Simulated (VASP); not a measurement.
# Sn2SeS (P4/mmm) in VASP: notebook

Sn2SeS is run at these levels: PBE; tasks: single point.

All numbers are computed with VASP 6.6.1; they aren't measurements. Logs are shortened: lines on timing, memory, paths and dates and some standing lists are left out, and cuts for length are marked.

## Step 1: The cell of the first run

It takes space group P4/mmm (No. 123, tetragonal). Conventional cell: a = 4.174 Å, b = 4.174 Å, c = 5.930 Å, α = 90.00°, β = 90.00°, γ = 90.00°. Within 3.9 Å of S (site symmetry 4/mmm) lie 6 Sn at 2.95 to 2.97 Å. Within 3.9 Å of Sn (site symmetry 4/mmm) lie 4 Se at 2.95 Å and 2 S at 2.97 Å. Within 3.9 Å of Sn (site symmetry 4/mmm) lie 4 S at 2.95 Å and 2 Se at 2.97 Å. Se (site symmetry 4/mmm) has 6 Sn at 2.95 to 2.97 Å within 3.9 Å.

## Step 2: Single point, PBE

File INCAR:

```
SYSTEM = Sn2SeS
ALGO = Normal ; EDIFF = 1E-6
ENCUT = 500 ; GGA = PE
GGA_COMPAT = .FALSE. ; ISIF = 2
ISMEAR = 0 ; LASPH = .TRUE.
LCHARG = .FALSE. ; LREAL = .FALSE.
LWAVE = .FALSE. ; NBANDS = 28
NELM = 120 ; PREC = Accurate
SIGMA = 0.01
```

File KPOINTS:

```
k-points
0
G
  4 4 4
  0 0 0
```

File POSCAR:

```
Sn2SeS
1.0
    4.1743298384      0.0000000000      0.0000000000
    0.0000000000      4.1743298384      0.0000000000
    0.0000000000      0.0000000000      5.9301221255
S Sn Se
1 2 1
Direct
    0.0000000000      0.0000000000      0.0000000000
    0.0000000000      0.0000000000      0.5000000000
    0.5000000000      0.5000000000      0.0000000000
    0.5000000000      0.5000000000      0.5000000000
```

Potentials or basis: VASP PAW PBE potentials, release 64 (S, Sn_d, Se).

Run with:

```
cat potpaw_PBE.64/S/POTCAR potpaw_PBE.64/Sn_d/POTCAR potpaw_PBE.64/Se/POTCAR > POTCAR
mpirun -np 1 vasp_std > vasp.out
```

OUTCAR:

```text
SYSTEM = Sn2SeS
   EDIFF = 1E-6
   ENCUT = 500
   GGA = PE
   ISIF = 2
   ISMEAR = 0
   LASPH = .TRUE.
   LREAL = .FALSE.
   NELM = 120
   PREC = Accurate

 ion  position               nearest neighbor table
   1  0.000  0.000  0.000-   3 2.95   3 2.95   3 2.95   3 2.95   2 2.97   2 2.97
   2  0.000  0.000  0.500-   4 2.95   4 2.95   4 2.95   4 2.95   1 2.97   1 2.97
   3  0.500  0.500  0.000-   1 2.95   1 2.95   1 2.95   1 2.95   4 2.97   4 2.97
   4  0.500  0.500  0.500-   2 2.95   2 2.95   2 2.95   2 2.95   3 2.97   3 2.97

  LATTYP: Found a simple tetragonal cell.
 ALAT       =     4.1743298384
 C/A-ratio  =     1.4206165672

  Lattice vectors:

 A1 = (   4.1743298384,   0.0000000000,   0.0000000000)
 A2 = (   0.0000000000,   4.1743298384,   0.0000000000)
 A3 = (   0.0000000000,   0.0000000000,   5.9301221255)

Analysis of symmetry for initial positions (statically):
=====================================================================
 Subroutine PRICEL returns:
 Original cell was already a primitive cell.

 Routine SETGRP: Setting up the symmetry group for a
 simple tetragonal supercell.

 Subroutine GETGRP returns: Found 16 space group operations
 (whereof 16 operations were pure point group operations)
 out of a pool of 16 trial point group operations.

The static configuration has the point symmetry D_4h.

Analysis of symmetry for dynamics (positions and initial velocities):
=====================================================================
 Subroutine PRICEL returns:
 Original cell was already a primitive cell.

 Routine SETGRP: Setting up the symmetry group for a
 simple tetragonal supercell.

 Subroutine GETGRP returns: Found 16 space group operations
 (whereof 16 operations were pure point group operations)
 out of a pool of 16 trial point group operations.

The dynamic configuration has the point symmetry D_4h.

 Subroutine INISYM returns: Found 16 space group operations
 (whereof 16 operations are pure point group operations),
 and found     1 'primitive' translations

----------------------------------------------------------------------------------------

                                     Primitive cell

  volume of cell :     103.3326

  direct lattice vectors                    reciprocal lattice vectors
     4.174329838  0.000000000  0.000000000     0.239559412  0.000000000  0.000000000
     0.000000000  4.174329838  0.000000000     0.000000000  0.239559412  0.000000000
     0.000000000  0.000000000  5.930122125     0.000000000  0.000000000  0.168630591

  length of vectors
     4.174329838  4.174329838  5.930122125     0.239559412  0.239559412  0.168630591

  position of ions in fractional coordinates (direct lattice)
     0.000000000  0.000000000  0.000000000
     0.000000000  0.000000000  0.500000000
     0.500000000  0.500000000  0.000000000
     0.500000000  0.500000000  0.500000000

  ion indices of the primitive-cell ions
   primitive index   ion index
                 1           1
                 2           2
                 3           3
                 4           4

----------------------------------------------------------------------------------------

 KPOINTS: k-points

Automatic generation of k-mesh.
 Grid dimensions read from file:
 generate k-points for:    4    4    4

 Generating k-lattice:

  Cartesian coordinates                     Fractional coordinates (reciprocal lattice)
     0.059889853  0.000000000  0.000000000     0.250000000  0.000000000  0.000000000
     0.000000000  0.059889853  0.000000000     0.000000000  0.250000000  0.000000000
     0.000000000  0.000000000  0.042157648     0.000000000  0.000000000  0.250000000

  Length of vectors
     0.059889853  0.059889853  0.042157648

  Shift w.r.t. Gamma in fractional coordinates (k-lattice)
     0.000000000  0.000000000  0.000000000

 Subroutine IBZKPT returns following result:
 ===========================================

 Found     18 irreducible k-points:

 Following reciprocal coordinates:
            Coordinates               Weight
  0.000000  0.000000  0.000000      1.000000
  0.250000  0.000000  0.000000      4.000000
  0.500000  0.000000  0.000000      2.000000
  0.250000  0.250000  0.000000      4.000000
  0.500000  0.250000  0.000000      4.000000
  0.500000  0.500000  0.000000      1.000000
[... 10 lines left out ...]
  0.500000  0.250000  0.500000      4.000000
  0.500000  0.500000  0.500000      1.000000
   k-points           NKPTS =     18   k-points in BZ     NKDIM =     18   number of bands    NBANDS=     28
   number of dos      NEDOS =    301   number of ions     NIONS =      4
   total plane-waves  NPLWV =  43200
   dimension x,y,z NGX =    30 NGY =   30 NGZ =   48
   dimension x,y,z NGXF=    60 NGYF=   60 NGZF=   96
   ions per type =               1   2   1
   NGX,Y,Z   is equivalent  to a cutoff of  11.95, 11.95, 13.46 a.u.
   NGXF,Y,Z  is equivalent  to a cutoff of  23.90, 23.90, 26.91 a.u.
 SYSTEM =  Sn2SeS
   PREC   = accura    normal or accurate (medium, high low for compatibility)
   ISTART =      0    job   : 0-new  1-cont  2-samecut
   ICHARG =      2    charge: 1-file 2-atom 10-const
   ISPIN  =      1    spin polarized calculation?
   LNONCOLLINEAR =      F non collinear calculations
   LSORBIT =      F    spin-orbit coupling
   LASPH  =      T    aspherical Exc in radial PAW
   ENCUT  =  500.0 eV  36.75 Ry    6.06 a.u.   7.61  7.61 10.81*2*pi/ulx,y,z
   NELM   =    120;   NELMIN=  2; NELMDL= -5     # of ELM steps
   EDIFF  = 0.1E-05   stopping-criterion for ELM
   LREAL  =      F    real-space projection
   EDIFFG = 0.1E-04   stopping-criterion for IOM
   NSW    =      0    number of steps for IOM
   IBRION =     -1    ionic relax: 0-MD 1-quasi-New 2-CG
   NFREE  =      0    steps in history (QN), initial steepest desc. (CG)
   ISIF   =      2    stress and relaxation
   ISYM   =      2    0-nonsym 1-usesym 2-fastsym
   POTIM  = 0.5000    time-step for ionic-motion
   TEBEG  =    0.0;   TEEND  =   0.0 temperature during run
   PSTRESS=    0.0 pullay stress
   NELECT =      40.0000    total number of electrons
   NUPDOWN=      -1.0000    fix difference up-down
   EMIN   =  10.00;   EMAX   =-10.00  energy-range for DOS
   EFERMI =   0.00;   METHOD = LEGACY
   ISMEAR =     0;   SIGMA  =   0.01  broadening in eV -4-tet -1-fermi 0-gaus
   EFERMI_NEDOS =   21; number of points for ismear=-14 and -15
   IALGO  =     38    algorithm
   IMIX   =      4    mixing-type and parameters
     AMIX     =   0.40;   BMIX     =  1.00
     AMIX_MAG =   1.60;   BMIX_MAG =  1.00
  volume/ion in A,a.u.               =      25.83       174.33
  Fermi-wavevector in a.u.,A,eV,Ry     =   1.193115  2.254661 19.368224  1.423524
  Thomas-Fermi vector in A             =   2.329137
   LORBIT       =      0    0 simple, 1 ext, 2 COOP (PROOUT), +10 PAW based schemes
   GGA     = PE    functional components
   LHFCALC =     F    Hartree Fock is set to
   AEXX    =    0.0000 exact exchange contribution
   IVDW    =     0    specifies the selected vdW correction
   LEPSILON=     F    determine dielectric tensor
   LRPA    =     F    only Hartree local field effects (RPA)
 non-spin polarized calculation
 Gauss-broadening in eV      SIGMA  =   0.01
  energy-cutoff  :      500.00
  volume of cell :      103.33
 maximum number of plane-waves:      2634
   NGX = 15   NGY = 15   NGZ = 21

 number of electron      39.9999980 magnetization

 Free energy of the ion-electron system (eV)
  ---------------------------------------------------
  ext. energy  EPLUGINS =         0.00000000
  ---------------------------------------------------
  free energy    TOTEN  =       -16.94264262 eV

  energy without entropy =      -16.94264262  energy(sigma->0) =      -16.94264262

 E-fermi :   6.1728     XC(G=0):  -9.7139

 val. band max:        6.1282790275   @ k =   0.5000   0.0000   0.5000
 cond. band min:       6.6039759220   @ k =   0.5000   0.0000   0.5000
 fundamental gap:      0.4756968946
 Fermi energy:         6.1727981081

 k-point     1 :       0.0000    0.0000    0.0000
  band No.  band energies     occupation
      1     -15.6031      2.00000
      2     -15.5769      2.00000
      3     -15.5730      2.00000
      4     -15.5730      2.00000
      5     -15.5694      2.00000
      6     -15.5689      2.00000
[... 20 lines left out ...]
     27      11.8324      0.00000
     28      11.9717      0.00000

 k-point     2 :       0.2500    0.0000    0.0000
  band No.  band energies     occupation
      1     -15.5945      2.00000
      2     -15.5724      2.00000
      3     -15.5718      2.00000
      4     -15.5717      2.00000
      5     -15.5697      2.00000
      6     -15.5686      2.00000
[... 20 lines left out ...]
     27      11.5274      0.00000
     28      12.3200      0.00000

 k-point     3 :       0.5000    0.0000    0.0000
  band No.  band energies     occupation
      1     -15.5839      2.00000
      2     -15.5770      2.00000
      3     -15.5763      2.00000
      4     -15.5686      2.00000
      5     -15.5659      2.00000
      6     -15.5634      2.00000
[... 20 lines left out ...]
     27      13.7994      0.00000
     28      13.8055      0.00000

 k-point     4 :       0.2500    0.2500    0.0000
  band No.  band energies     occupation
      1     -15.5938      2.00000
      2     -15.5786      2.00000
      3     -15.5770      2.00000
      4     -15.5676      2.00000
      5     -15.5671      2.00000
      6     -15.5622      2.00000
[... 392 lines left out ...]
     27      13.7469      0.00000
     28      13.8563      0.00000

 k-point    17 :       0.5000    0.2500    0.5000
  band No.  band energies     occupation
      1     -15.5889      2.00000
      2     -15.5773      2.00000
      3     -15.5750      2.00000
      4     -15.5714      2.00000
      5     -15.5659      2.00000
      6     -15.5651      2.00000
[... 20 lines left out ...]
     27      13.3630      0.00000
     28      13.4357      0.00000

 k-point    18 :       0.5000    0.5000    0.5000
  band No.  band energies     occupation
      1     -15.5973      2.00000
      2     -15.5795      2.00000
      3     -15.5724      2.00000
      4     -15.5682      2.00000
      5     -15.5682      2.00000
      6     -15.5651      2.00000
[... 20 lines left out ...]
     27      13.4594      0.00000
     28      13.4607      0.00000

------------------------ aborting loop because EDIFF is reached ----------------------------------------

  FORCE on cell =-STRESS in cart. coord.  units (eV):
  Direction    XX          YY          ZZ          XY          YZ          ZX
  --------------------------------------------------------------------------------------
  -------------------------------------------------------------------------------------
  Total        0.5486285      0.5486285      0.1201157      0.0000000      0.0000000      0.0000000
  in kB        8.5065171      8.5065171      1.8624017      0.0000000      0.0000000      0.0000000
  external PRESSURE =       6.2918120 kB  Pullay stress =       0.0000000 kB

 VOLUME and BASIS-vectors are now :
 -----------------------------------------------------------------------------
  energy-cutoff  :      500.00
  volume of cell :      103.33
      direct lattice vectors                 reciprocal lattice vectors
     4.174329838  0.000000000  0.000000000     0.239559412  0.000000000  0.000000000
     0.000000000  4.174329838  0.000000000     0.000000000  0.239559412  0.000000000
     0.000000000  0.000000000  5.930122125     0.000000000  0.000000000  0.168630591

 POSITION                                       TOTAL-FORCE (eV/Angst)
 -----------------------------------------------------------------------------------
      0.00000      0.00000      0.00000         0.000000      0.000000      0.000000
      0.00000      0.00000      2.96506         0.000000      0.000000      0.000000
      2.08716      2.08716      0.00000         0.000000      0.000000      0.000000
      2.08716      2.08716      2.96506         0.000000      0.000000      0.000000
 -----------------------------------------------------------------------------------
    total drift:                                0.000000      0.000000     -0.000000

  FREE ENERGIE OF THE ION-ELECTRON SYSTEM (eV)
  ---------------------------------------------------
  free  energy   TOTEN  =       -16.9426426218 eV

  energy  without entropy=      -16.9426426218  energy(sigma->0) =      -16.94264262
```

Run time: 44 s. Hardware: 1 thread of Intel Xeon 6975P-C, shared host; peak memory 0.22 GiB.

What came out:

| Quantity | Value |
| --- | --- |
| Free energy | -16.9426 eV |
| Pressure | 0.6 GPa |
| Band gap on the k mesh | 0.48 eV, direct |

Caveat: spin-orbit coupling is left out, which moves the levels of the heavy elements.

## Step 3: Single point, PBE

File INCAR:

```
ALGO = Normal
EDIFF = 1E-6
ENCUT = 500
GGA = PE
GGA_COMPAT = F
ISIF = 2
ISMEAR = 1
LASPH = T
LCHARG = T
LELF = T
LREAL = F
LVHAR = T
LWAVE = F
NBANDS = 28
NELM = 120
PREC = Accurate
SIGMA = 0.05
```

File KPOINTS:

```
k-points
0
Gamma
  4 4 4
```

POSCAR is that of step 2.

Potentials or basis: VASP PAW PBE potentials, release 64 (S, Sn_d, Se).

Run with:

```
cat potpaw_PBE.64/S/POTCAR potpaw_PBE.64/Sn_d/POTCAR potpaw_PBE.64/Se/POTCAR > POTCAR
mpirun -np 1 vasp_std > vasp.out
```

Run time: 44 s. Hardware: 1 thread of Intel Xeon 6975P-C, shared host; peak memory 0.22 GiB.

The run converged. Its results:

```yaml
Free_energy: -16.9426 eV
Pressure: 0.6 GPa
Band_gap_on_the_k_mesh: 0.48 eV, direct
```

Stress tensor (GPa, compression positive):
```
0.85 0.00 0.00
0.00 0.85 0.00
0.00 0.00 0.19
```

Levels at points of the mesh, in eV from the valence-band top:
| k point | band 18 | band 19 | band 20 | band 21 | band 22 | band 23 |
| --- | --- | --- | --- | --- | --- | --- |
| (0.00, 0.00, 0.00) | -2.48 | -2.48 | -2.44 | 2.96 | 4.35 | 4.49 |
| (0.50, 0.00, 0.00) | -2.30 | -0.78 | -0.53 | 1.00 | 1.24 | 1.64 |
| (0.50, 0.50, 0.00) | -3.89 | -3.89 | -3.77 | 2.96 | 2.96 | 4.91 |
| (0.00, 0.00, 0.50) | -3.19 | -1.92 | -1.76 | 1.91 | 2.18 | 3.77 |
| (0.50, 0.00, 0.50) | -2.17 | -0.13 | 0.00 | 0.48 | 0.60 | 1.17 |
| (0.50, 0.50, 0.50) | -4.81 | -1.21 | -0.86 | 1.53 | 1.54 | 4.16 |

Caveat: spin-orbit coupling is left out, which moves the levels of the heavy elements. A k mesh can miss the band edges.

[end of part 1 of 2]
